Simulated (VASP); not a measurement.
These are PBE GGA, VASP's PBE PAW potentials (set 64) (plane waves; VASP) values and carry that method's errors.

Input for VASP

KPOINTS:
```
Automatic mesh
0
Gamma
  3 3 3
0 0 0
```

INCAR:
```
SYSTEM = Zn8S5Se3
PREC = Accurate
ENCUT = 400
EDIFF = 1E-6
NELM = 100
ALGO = Normal
LREAL = Auto
LASPH = .TRUE.
ISMEAR = 0
SIGMA = 0.05
GGA = PE
LMAXMIX = 4
LWAVE = .FALSE.
LCHARG = .FALSE.
IBRION = 2
ISIF = 3
NSW = 60
EDIFFG = -0.02
```

**POSCAR**
```
Zn8S5Se3
1
   -0.0013131891     5.5452928646     5.5452928646
    5.5439796755    -0.0000000000     5.5439796755
    5.5439796755     5.5439796755     0.0000000000
Zn S Se
8 5 3
Direct
  0.0005022833   0.9998325722   0.9998325722
  0.0108142947   0.9968076893   0.4961890080
  0.0108142947   0.4961890080   0.9968076893
  0.0108142947   0.4961890080   0.4961890080
  0.4923680217   0.0073566425   0.0073566425
  0.4923680217   0.0073566425   0.4929186934
  0.4923680217   0.4929186934   0.0073566425
  0.4889484477   0.5036838508   0.5036838508
  0.1244078750   0.1250784984   0.1250784984
  0.1244078750   0.1250784984   0.6254351282
  0.1244078750   0.6254351282   0.1250784984
  0.1238917175   0.6253694275   0.6253694275
  0.6255987484   0.1248004172   0.1248004172
  0.6260960763   0.1237129057   0.6250955090
  0.6260960763   0.6250955090   0.1237129057
  0.6260960763   0.6250955090   0.6250955090
```

POTCAR, in this order: Zn S Se (PBE.64 set). Program: vasp_std.

The run wrote:

**OSZICAR**
```
       N       E                     dE             d eps       ncg     rms          rms(c)
DAV:   1     0.115573740127E+04    0.11557E+04   -0.55298E+04  1032   0.165E+03
DAV:   2     0.133730218576E+03   -0.10220E+04   -0.97905E+03  1032   0.416E+02
DAV:   3    -0.442990410869E+02   -0.17803E+03   -0.17347E+03  1156   0.159E+02
DAV:   4    -0.549575992220E+02   -0.10659E+02   -0.10589E+02  1178   0.397E+01
DAV:   5    -0.551685739341E+02   -0.21097E+00   -0.21062E+00  1168   0.559E+00    0.173E+01
DAV:   6    -0.520537706529E+02    0.31148E+01   -0.65846E+00  1574   0.404E+01    0.130E+01
DAV:   7    -0.522186915606E+02   -0.16492E+00   -0.80699E+00  1192   0.813E+00    0.569E+00
DAV:   8    -0.521266718178E+02    0.92020E-01   -0.60859E-01  1278   0.766E+00    0.238E+00
DAV:   9    -0.521353102270E+02   -0.86384E-02   -0.13905E-01  1304   0.410E+00    0.716E-01
DAV:  10    -0.521345366246E+02    0.77360E-03   -0.10462E-02  1280   0.180E+00    0.439E-01
DAV:  11    -0.521349040896E+02   -0.36746E-03   -0.40667E-03  1256   0.344E-01    0.295E-01
DAV:  12    -0.521355070251E+02   -0.60294E-03   -0.92179E-04  1196   0.220E-01    0.110E-01
DAV:  13    -0.521355752311E+02   -0.68206E-04   -0.51352E-04  1304   0.442E-01    0.340E-02
DAV:  14    -0.521355949466E+02   -0.19715E-04   -0.20976E-04  1114   0.997E-02    0.290E-02
DAV:  15    -0.521356007685E+02   -0.58220E-05   -0.36372E-05  1248   0.800E-02    0.134E-02
DAV:  16    -0.521356021877E+02   -0.14191E-05   -0.13403E-05  1138   0.479E-02    0.819E-03
DAV:  17    -0.521356024777E+02   -0.29000E-06   -0.12879E-06   656   0.145E-02
   1 F= -.52135602E+02 E0= -.52135602E+02  d E =-.521356E+02
       N       E                     dE             d eps       ncg     rms          rms(c)
DAV:   1    -0.521754828356E+02   -0.39881E-01   -0.59681E-01  1284   0.700E+00    0.146E+00
DAV:   2    -0.521416113827E+02    0.33871E-01   -0.14142E-01  1256   0.431E+00    0.544E-01
DAV:   3    -0.521377817930E+02    0.38296E-02   -0.67385E-03  1118   0.356E-01    0.273E-01
DAV:   4    -0.521367008222E+02    0.10810E-02   -0.83751E-04  1184   0.259E-01    0.127E-01
DAV:   5    -0.521365498926E+02    0.15093E-03   -0.20318E-04  1352   0.251E-01    0.327E-02
DAV:   6    -0.521365555605E+02   -0.56679E-05   -0.16313E-04  1244   0.120E-01    0.165E-02
DAV:   7    -0.521365582038E+02   -0.26433E-05   -0.22624E-05  1152   0.306E-02    0.134E-02
DAV:   8    -0.521365604901E+02   -0.22863E-05   -0.39786E-06   824   0.174E-02    0.674E-03
DAV:   9    -0.521365606791E+02   -0.18896E-06   -0.97754E-07   584   0.145E-02
   2 F= -.52136561E+02 E0= -.52136561E+02  d E =-.958201E-03
```

### OUTCAR
```
------------------------ aborting loop because EDIFF is reached ----------------------------------------
  FORCE on cell =-STRESS in cart. coord.  units (eV):
  Direction    XX          YY          ZZ          XY          YZ          ZX
  --------------------------------------------------------------------------------------
  Total       -0.2268328     -0.2268328     -0.2268328     -0.0041585      0.0041585     -0.0041585
  in kB       -1.0605389     -1.0605389     -1.0605389     -0.0194428      0.0194428     -0.0194428
  external PRESSURE =      -1.0605389 kB  Pullay stress =       0.0000000 kB
  volume of cell :      342.68
      direct lattice vectors                 reciprocal lattice vectors
    -0.001671018  5.555015204  5.555015204    -0.089995219  0.089995219  0.089995219
     5.553344186  0.000000000  5.553344186     0.090022299 -0.090022299  0.090049378
     5.553344186  5.553344186  0.000000000     0.090022299  0.090049378 -0.090022299
 POSITION                                       TOTAL-FORCE (eV/Angst)
 -----------------------------------------------------------------------------------
     11.10448      5.55555      5.55555        -0.005341      0.005341      0.005341
      8.29135      2.81534      5.59617         0.003058     -0.003058      0.005987
      8.29135      5.59617      2.81534         0.003058      0.005987     -0.003058
      5.51051      2.81534      2.81534        -0.005987     -0.003058     -0.003058
      0.08077      2.77550      2.77550        -0.003521     -0.005051     -0.005051
      2.77784      5.47258      2.77550         0.005051      0.003521     -0.005051
      2.77784      2.77550      5.47258         0.005051     -0.005051      0.003521
      5.59302      5.51367      5.51367        -0.004086      0.004086      0.004086
      1.38887      1.38511      1.38511        -0.002027     -0.002788     -0.002788
      4.16824      4.16447      1.38511         0.002788      0.002027     -0.002788
      4.16824      1.38511      4.16447         0.002788     -0.002788      0.002027
      6.94616      4.16053      4.16053         0.002516     -0.002516     -0.002516
      1.38417      4.16918      4.16918        -0.007370      0.007370      0.007370
      4.15711      6.94958      4.16529         0.002874     -0.002874      0.001727
      4.15711      4.16529      6.94958         0.002874      0.001727     -0.002874
      6.94140      6.94958      6.94958        -0.001727     -0.002874     -0.002874
 -----------------------------------------------------------------------------------
    total drift:                                0.005371     -0.005427     -0.005423
  FREE ENERGIE OF THE ION-ELECTRON SYSTEM (eV)
  ---------------------------------------------------
  free  energy   TOTEN  =       -52.1365606791 eV

  energy  without entropy=      -52.1365606791  energy(sigma->0) =      -52.13656068

 reached required accuracy - stopping structural energy minimisation
```
(Selected blocks of OUTCAR.)

**CONTCAR**
```
Zn8S5Se3
   1.00000000000000
    -0.0016710175424318    5.5550152035328031    5.5550152035328031
     5.5533441859903707    0.0000000000000000    5.5533441859903707
     5.5533441859903707    5.5533441859903707    0.0000000000000000
  Zn              S               Se
     8     5     3
Direct
     0.0005955116057376    0.9998014960980869    0.9998014960980869
     0.0108134538300573    0.9968957440801366    0.4961454010449031
     0.0108134538300573    0.4961454010449031    0.9968957440801366
     0.0108134538300573    0.4961454010449031    0.4961454010449031
     0.4922953339588413    0.0073458688849008    0.0073458688849008
     0.4922953339588413    0.0073458688849008    0.4930129283713590
     0.4922953339588413    0.4930129283713590    0.0073458688849008
     0.4890619705846033    0.5036460098384662    0.5036460098384662
     0.1243144931113392    0.1250669307497036    0.1250669307497036
     0.1243144931113392    0.1250669307497036    0.6255516453892607
     0.1243144931113392    0.6255516453892607    0.1250669307497036
     0.1237332570669180    0.6254222476443583    0.6254222476443583
     0.6258436791056908    0.1247187736314364    0.1247187736314364
     0.6261652463121171    0.1236964606111711    0.6250691465383559
     0.6261652463121171    0.6250691465383559    0.1236964606111711
     0.6261652463121171    0.6250691465383559    0.6250691465383559
```
